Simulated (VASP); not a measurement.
# A VASP study of Ca3FeRhO6 (PBEsol + U): structure first, properties next

Wanted: the relaxed cell of Ca3FeRhO6 and its properties. The steps: full relaxation (PBEsol + U), second relaxation, density, ELF and potential (PBEsol + U), band structure (PBEsol + U), density of states (PBEsol + U), independent-particle dielectric function (PBEsol + U) and field gradients at the nuclei (PBEsol + U). The start is a cell from a database of measured crystal structures.

Main program and level: VASP 6.6.1; PBEsol, DFT+U (Fe d 3 eV, Rh d 3 eV), spin-polarised from a ferromagnetic start; plane waves and PAW (Ca_sv, Fe, Rh_pv, O).

## (1) Starting point

Before any relaxation, the start is as follows. Symmetry: R-3c, No. 167, trigonal system. Conventional cell: a = 9.188 Å, b = 9.188 Å, c = 10.775 Å, α = 90.00°, β = 90.00°, γ = 120.00°. Ca has 8 O at 2.32 to 2.58 Å nearest. Fe has 6 O at 2.10 Å nearest. Nearest to Rh lie 6 O at 2.02 Å. Nearest to O lie 1 Rh at 2.02 Å and 1 Fe at 2.10 Å and 4 Ca at 2.32 to 2.58 Å. Farther neighbours and most contacts between anions are not listed.

## (2) Full relaxation (PBEsol + U)

Properties are meant for the cell that this level of theory prefers, so cell and atoms are relaxed first (ISIF = 3) until forces and stress are small; EDIFFG sets the threshold. PBEsol restores the gradient expansion of exchange and is tuned for the cells of solids. A Hubbard U penalises fractional filling of the localised shell, which semilocal functionals favour.

INCAR reads:

```
SYSTEM = Ca3FeRhO6
PREC = Accurate
ENCUT = 520
EDIFF = 1E-06
NELM = 100
ISMEAR = 0
SIGMA = 0.05
LREAL = Auto
ALGO = Fast
GGA = PS
NBANDS = 127
ISPIN = 2
MAGMOM = 0 0 0 0 0 0 3 3 0.6 0.6 0 0 0 0 0 0 0 0 0 0 0 0
LDAU = .TRUE.
LDAUTYPE = 2
LDAUL = -1 2 2 -1
LDAUU = 0 3 3 0
LDAUJ = 0 0 0 0
LDAUPRINT = 1
LASPH = .TRUE.
LMAXMIX = 4
LORBIT = 11
LWAVE = .FALSE.
LCHARG = .FALSE.
KPAR = 8
IBRION = 2
NSW = 60
ISIF = 3
EDIFFG = -0.01
```

POSCAR reads:

```
Ca3FeRhO6
1.0
    4.5942000000      2.6524626067      3.5916666667
   -4.5942000000      2.6524626067      3.5916666667
    0.0000000000     -5.3049252134      3.5916666667
Ca Fe Rh O
6 2 2 12
Direct
    0.6185400000      0.8814600000      0.2500000000
    0.2500000000      0.6185400000      0.8814600000
    0.8814600000      0.2500000000      0.6185400000
    0.3814600000      0.1185400000      0.7500000000
    0.7500000000      0.3814600000      0.1185400000
    0.1185400000      0.7500000000      0.3814600000
    0.2500000000      0.2500000000      0.2500000000
    0.7500000000      0.7500000000      0.7500000000
    0.0000000000      0.0000000000      0.0000000000
    0.5000000000      0.5000000000      0.5000000000
    0.2986000000      0.9620000000      0.0979000000
    0.0979000000      0.2986000000      0.9620000000
    0.9620000000      0.0979000000      0.2986000000
    0.4021000000      0.5380000000      0.2014000000
    0.5380000000      0.2014000000      0.4021000000
    0.2014000000      0.4021000000      0.5380000000
    0.7014000000      0.0380000000      0.9021000000
    0.9021000000      0.7014000000      0.0380000000
    0.0380000000      0.9021000000      0.7014000000
    0.5979000000      0.4620000000      0.7986000000
    0.4620000000      0.7986000000      0.5979000000
    0.7986000000      0.5979000000      0.4620000000
```

KPOINTS reads:

```
Automatic mesh
0
Gamma
4 4 4
0 0 0
```

PAW data sets: Ca_sv, Fe, Rh_pv and O (PBE family, release 64).

Started as:

```bash
$ mpirun -np 8 vasp_std
```

Output:

```text
[banner, memory and clock lines left out]
running    8 mpi-ranks, on    1 nodes
 distrk:  each k-point on    1 cores,    8 groups
 distr:  one band on    1 cores,    1 groups

 POSCAR found type information on POSCAR CaFeRhO
 POSCAR found :  4 types and      22 ions
|                                                                             |
|           W    W    AA    RRRRR   N    N  II  N    N   GGGG   !!!           |
|           W    W   A  A   R    R  NN   N  II  NN   N  G    G  !!!           |
|           W    W  A    A  R    R  N N  N  II  N N  N  G       !!!           |
|           W WW W  AAAAAA  RRRRR   N  N N  II  N  N N  G  GGG   !            |
|           WW  WW  A    A  R   R   N   NN  II  N   NN  G    G                |
|           W    W  A    A  R    R  N    N  II  N    N   GGGG   !!!           |
|                                                                             |
|     For optimal performance we recommend to set                             |
|       NCORE = 2 up to number-of-cores-per-socket                            |
|     NCORE specifies how many cores store one orbital (NPAR=cpu/NCORE).      |
|     This setting can greatly improve the performance of VASP for DFT.       |
|     The default, NCORE=1 might be grossly inefficient on modern             |
|     multi-core architectures or massively parallel machines. Do your        |
|     Unfortunately you need to use the default for GW and RPA                |
|     calculations (for HF NCORE is supported but not extensively tested      |
|     yet).                                                                   |
|                                                                             |

|                                                                             |
|               ----> ADVICE to this user running VASP <----                  |
|                                                                             |
|     You enforced a specific xc type in the INCAR file but a different       |
|     [... a line on the potential file left out ...]
|     I HOPE YOU KNOW WHAT YOU ARE DOING!                                     |
|                                                                             |

 LDA part: xc-table for (Slater+PW92), standard interpolation
 POSCAR, INCAR and KPOINTS ok, starting setup
 FFT: planning ... GRIDC
 FFT: planning ... GRID_SOFT
 FFT: planning ... GRID
 WAVECAR not read
 entering main loop
       N       E                     dE             d eps       ncg     rms          rms(c)
DAV:   1     0.225750890446E+04    0.22575E+04   -0.86997E+04  6668   0.150E+03
DAV:   2     0.123851356006E+03   -0.21337E+04   -0.19934E+04  6697   0.468E+02
DAV:   3    -0.157077714388E+03   -0.28093E+03   -0.26578E+03  8243   0.167E+02
DAV:   4    -0.173769775008E+03   -0.16692E+02   -0.16372E+02  9408   0.431E+01
DAV:   5    -0.175234658958E+03   -0.14649E+01   -0.14588E+01 12448   0.980E+00    0.568E+01
RMM:   6    -0.155228523502E+03    0.20006E+02   -0.18649E+02  7349   0.418E+01    0.862E+01
RMM:   7    -0.150457530107E+03    0.47710E+01   -0.38546E+01  7375   0.200E+01    0.303E+01
RMM:   8    -0.149563000348E+03    0.89453E+00   -0.57530E+00  7339   0.695E+00    0.181E+01
RMM:   9    -0.150141726451E+03   -0.57873E+00   -0.44139E+00  8125   0.510E+00    0.151E+01
RMM:  10    -0.149587708803E+03    0.55402E+00   -0.13197E+00  8048   0.389E+00    0.347E+00
RMM:  11    -0.149568715027E+03    0.18994E-01   -0.42525E-01  9155   0.155E+00    0.103E+00
RMM:  12    -0.149592566397E+03   -0.23851E-01   -0.17396E-01 10639   0.762E-01    0.521E-01
RMM:  13    -0.149602653674E+03   -0.10087E-01   -0.84065E-02 10565   0.477E-01    0.330E-01
RMM:  14    -0.149607891980E+03   -0.52383E-02   -0.44617E-02 10610   0.328E-01    0.230E-01
RMM:  15    -0.149610267619E+03   -0.23756E-02   -0.21105E-02 10679   0.245E-01    0.168E-01
RMM:  16    -0.149611439617E+03   -0.11720E-02   -0.12169E-02 10841   0.190E-01    0.454E-02
RMM:  17    -0.149612145493E+03   -0.70588E-03   -0.69512E-03 10991   0.140E-01    0.365E-02
RMM:  18    -0.149612554453E+03   -0.40896E-03   -0.40800E-03 10837   0.106E-01    0.301E-02
RMM:  19    -0.149612799267E+03   -0.24481E-03   -0.24436E-03 10656   0.850E-02    0.132E-02
WARNING in EDDRMM: call to ZHEGV failed, returncode =   8  4     15
RMM:  20    -0.149612959484E+03   -0.16022E-03   -0.15884E-03 10523   0.668E-02    0.805E-03
RMM:  21    -0.149613062758E+03   -0.10327E-03   -0.10274E-03 10246   0.544E-02    0.535E-03
RMM:  22    -0.149613132854E+03   -0.70096E-04   -0.69368E-04 10285   0.447E-02    0.406E-03
WARNING in EDDRMM: call to ZHEGV failed, returncode =   8  4     70
WARNING in EDDRMM: call to ZHEGV failed, returncode =   6  3     85
WARNING in EDDRMM: call to ZHEGV failed, returncode =   8  4     18
RMM:  23    -0.149613180584E+03   -0.47731E-04   -0.47412E-04  9808   0.370E-02    0.246E-03
RMM:  24    -0.149613214067E+03   -0.33482E-04   -0.32411E-04  9756   0.312E-02    0.223E-03
RMM:  25    -0.149613235902E+03   -0.21836E-04   -0.23296E-04  9401   0.266E-02    0.549E-03
WARNING in EDDRMM: call to ZHEGV failed, returncode =   6  3     15
RMM:  26    -0.149613252177E+03   -0.16275E-04   -0.16478E-04  8932   0.225E-02    0.655E-03
WARNING in EDDRMM: call to ZHEGV failed, returncode =   6  3     36
RMM:  27    -0.149613264204E+03   -0.12027E-04   -0.12079E-04  8564   0.194E-02    0.763E-03
RMM:  28    -0.149613272690E+03   -0.84863E-05   -0.85910E-05  8275   0.168E-02    0.827E-03
RMM:  29    -0.149613279166E+03   -0.64754E-05   -0.64264E-05  7954   0.146E-02    0.849E-03
WARNING in EDDRMM: call to ZHEGV failed, returncode =   6  3     31
RMM:  30    -0.149613283782E+03   -0.46164E-05   -0.47205E-05  7714   0.128E-02    0.911E-03
RMM:  31    -0.149613287244E+03   -0.34613E-05   -0.35309E-05  7206   0.111E-02    0.987E-03
RMM:  32    -0.149613289559E+03   -0.23153E-05   -0.28313E-05  7075   0.987E-03    0.131E-02
WARNING in EDDRMM: call to ZHEGV failed, returncode =   8  4     35
RMM:  33    -0.149613291445E+03   -0.18858E-05   -0.19618E-05  6618   0.845E-03    0.136E-02
RMM:  34    -0.149613292992E+03   -0.15476E-05   -0.16100E-05  6286   0.744E-03    0.141E-02
WARNING in EDDRMM: call to ZHEGV failed, returncode =   8  4     22
RMM:  35    -0.149613294116E+03   -0.11235E-05   -0.11731E-05  5945   0.651E-03    0.145E-02
RMM:  36    -0.149613294996E+03   -0.87994E-06   -0.92739E-06  5695   0.575E-03
   1 F= -.14961329E+03 E0= -.14961329E+03  d E =-.149613E+03  mag=    10.0000
 curvature:   0.00 expect dE= 0.000E+00 dE for cont linesearch  0.000E+00
 trial: gam= 0.00000 g(F)=  0.126E-01 g(S)=  0.235E+00 ort = 0.000E+00 (trialstep = 0.100E+01)
 search vector abs. value=  0.247E+00
 bond charge predicted
       N       E                     dE             d eps       ncg     rms          rms(c)
DAV:   1    -0.151976425020E+03   -0.23631E+01   -0.57304E+01  7672   0.329E+01    0.133E+01
RMM:   2    -0.149944439005E+03    0.20320E+01   -0.74721E+00  6795   0.910E+00    0.593E+00
RMM:   3    -0.149687487737E+03    0.25695E+00   -0.15861E+00  7263   0.461E+00    0.657E+00
RMM:   4    -0.149664085428E+03    0.23402E-01   -0.33879E-01  7522   0.192E+00    0.220E+00
RMM:   5    -0.149636768874E+03    0.27317E-01   -0.79733E-02  7793   0.896E-01    0.129E+00
RMM:   6    -0.149636701259E+03    0.67615E-04   -0.54411E-02  8578   0.756E-01    0.581E-01
RMM:   7    -0.149637039559E+03   -0.33830E-03   -0.12636E-02 10150   0.328E-01    0.242E-01
RMM:   8    -0.149637524090E+03   -0.48453E-03   -0.65242E-03 10313   0.200E-01    0.119E-01
WARNING in EDDRMM: call to ZHEGV failed, returncode =   8  4     69
RMM:   9    -0.149638066475E+03   -0.54238E-03   -0.28154E-03 10456   0.129E-01    0.807E-02
RMM:  10    -0.149638320466E+03   -0.25399E-03   -0.18594E-03 10667   0.107E-01    0.502E-02
RMM:  11    -0.149638427993E+03   -0.10753E-03   -0.10504E-03 10879   0.759E-02    0.269E-02
RMM:  12    -0.149638501723E+03   -0.73730E-04   -0.71005E-04 10724   0.581E-02    0.189E-02
RMM:  13    -0.149638548171E+03   -0.46448E-04   -0.40532E-04 10237   0.459E-02    0.957E-03
RMM:  14    -0.149638581370E+03   -0.33199E-04   -0.28893E-04 10119   0.379E-02    0.812E-03
RMM:  15    -0.149638602828E+03   -0.21458E-04   -0.19898E-04  9771   0.307E-02    0.421E-03
WARNING in EDDRMM: call to ZHEGV failed, returncode =   6  3     82
RMM:  16    -0.149638619472E+03   -0.16645E-04   -0.14226E-04  9314   0.253E-02    0.280E-03
WARNING in EDDRMM: call to ZHEGV failed, returncode =   8  4     32
RMM:  17    -0.149638631400E+03   -0.11928E-04   -0.10002E-04  9009   0.216E-02    0.119E-03
WARNING in EDDRMM: call to ZHEGV failed, returncode =   6  3     68
RMM:  18    -0.149638640078E+03   -0.86774E-05   -0.76002E-05  8369   0.185E-02    0.147E-03
RMM:  19    -0.149638646628E+03   -0.65502E-05   -0.57299E-05  8221   0.163E-02    0.923E-04
RMM:  20    -0.149638651452E+03   -0.48241E-05   -0.43789E-05  7757   0.141E-02    0.277E-03
RMM:  21    -0.149638655212E+03   -0.37601E-05   -0.33963E-05  7358   0.123E-02    0.238E-03
RMM:  22    -0.149638658150E+03   -0.29381E-05   -0.25183E-05  7161   0.108E-02    0.262E-03
RMM:  23    -0.149638660339E+03   -0.21884E-05   -0.19513E-05  6691   0.949E-03    0.222E-03
RMM:  24    -0.149638661980E+03   -0.16412E-05   -0.15019E-05  6368   0.835E-03    0.294E-03
RMM:  25    -0.149638662986E+03   -0.10058E-05   -0.11619E-05  6140   0.750E-03    0.429E-03
RMM:  26    -0.149638664370E+03   -0.13840E-05   -0.92676E-06  5949   0.666E-03    0.256E-03
RMM:  27    -0.149638665209E+03   -0.83966E-06   -0.73014E-06  5718   0.588E-03
   2 F= -.14963867E+03 E0= -.14963867E+03  d E =-.253702E-01  mag=    10.0000
[...]
WARNING in EDDRMM: call to ZHEGV failed, returncode =   8  4     70
[...]
WARNING in EDDRMM: call to ZHEGV failed, returncode =   6  3     72
[...]
WARNING in EDDRMM: call to ZHEGV failed, returncode =   6  3     26
[...]
WARNING in EDDRMM: call to ZHEGV failed, returncode =   8  4     40
WARNING in EDDRMM: call to ZHEGV failed, returncode =   6  3     51
WARNING in EDDRMM: call to ZHEGV failed, returncode =   6  3     69
[...]
WARNING in EDDRMM: call to ZHEGV failed, returncode =   8  4     32
WARNING in EDDRMM: call to ZHEGV failed, returncode =   6  3     40
[... from here on, the cycles between the ionic steps are left out ...]
   3 F= -.14968314E+03 E0= -.14968314E+03  d E =-.698478E-01  mag=    10.0000
   4 F= -.14968995E+03 E0= -.14968995E+03  d E =-.680596E-02  mag=    10.0000
[...]
WARNING in EDDRMM: call to ZHEGV failed, returncode =   8  4     55
WARNING in EDDRMM: call to ZHEGV failed, returncode =   6  3     65
[...]
WARNING in EDDRMM: call to ZHEGV failed, returncode =   6  3     54
WARNING in EDDRMM: call to ZHEGV failed, returncode =   6  3     72
   5 F= -.14969001E+03 E0= -.14969001E+03  d E =-.686243E-02  mag=    10.0000
[...]
WARNING in EDDRMM: call to ZHEGV failed, returncode =   6  3     40
WARNING in EDDRMM: call to ZHEGV failed, returncode =   8  4     39
   6 F= -.14969050E+03 E0= -.14969050E+03  d E =-.497926E-03  mag=    10.0000
   7 F= -.14969075E+03 E0= -.14969075E+03  d E =-.749514E-03  mag=    10.0000
[...]
WARNING in EDDRMM: call to ZHEGV failed, returncode =   8  4     56
WARNING in EDDRMM: call to ZHEGV failed, returncode =   6  3     58
[...]
WARNING in EDDRMM: call to ZHEGV failed, returncode =   6  3     74
WARNING in EDDRMM: call to ZHEGV failed, returncode =   6  3     50
   8 F= -.14969095E+03 E0= -.14969095E+03  d E =-.196226E-03  mag=    10.0000
   9 F= -.14969095E+03 E0= -.14969095E+03  d E =-.190539E-03  mag=    10.0000
 curvature:  -0.72 expect dE=-0.180E-03 dE for cont linesearch -0.129E-06
 trial: gam= 0.79995 g(F)=  0.843E-04 g(S)=  0.167E-03 ort =-0.942E-05 (trialstep = 0.103E+01)
 search vector abs. value=  0.551E-03
 bond charge predicted
       N       E                     dE             d eps       ncg     rms          rms(c)
DAV:   1    -0.149690923806E+03    0.21539E-04   -0.12917E-01  6919   0.116E+00    0.119E-01
RMM:   2    -0.149691111761E+03   -0.18796E-03   -0.30290E-03  6865   0.210E-01    0.110E-01
RMM:   3    -0.149691135989E+03   -0.24228E-04   -0.48000E-04  7898   0.933E-02    0.725E-02
RMM:   4    -0.149691124708E+03    0.11280E-04   -0.81017E-05  8903   0.304E-02    0.342E-02
RMM:   5    -0.149691121375E+03    0.33331E-05   -0.31430E-05  9451   0.177E-02    0.100E-02
RMM:   6    -0.149691122503E+03   -0.11274E-05   -0.13759E-05  8763   0.916E-03    0.444E-03
RMM:   7    -0.149691123337E+03   -0.83396E-06   -0.72774E-06  6847   0.583E-03
  10 F= -.14969112E+03 E0= -.14969112E+03  d E =-.178052E-03  mag=    10.0000
 trial-energy change:   -0.000178  1 .order   -0.000172   -0.000250   -0.000094
 step:   1.4872(harm=  1.6430)  dis= 0.00190  next Energy=  -149.691145 (dE=-0.200E-03)
 reached required accuracy - stopping structural energy minimisation
```

The job ended after 24 min (8 MPI ranks of Intel Xeon 6975P-C (Granite Rapids), shared host; peak memory 6.3 GiB).

The logs omit lines about the potential files and the build; timing stands in the text.

(Continued in part 2 of 9.)

[Lines on the potential files, build, host, timing and source positions are cut from VASP's logs without a mark.]

[Logs are printed without paths, hosts, clocks, repeated set-up lines and the standing remarks that a program may print on its own settings, such as how far it seeks lower states.]

[Hosts, paths, dates, database ids (printed as entryN), source tags and the programs' standing remarks are cut or masked in the printed files.]

[A measured line is paired with the nearest computed mode of its activity, which favours agreement.]

[In band tables of VASP the shares of atoms and orbitals are scaled to a sum of 1 inside the atoms' spheres.]
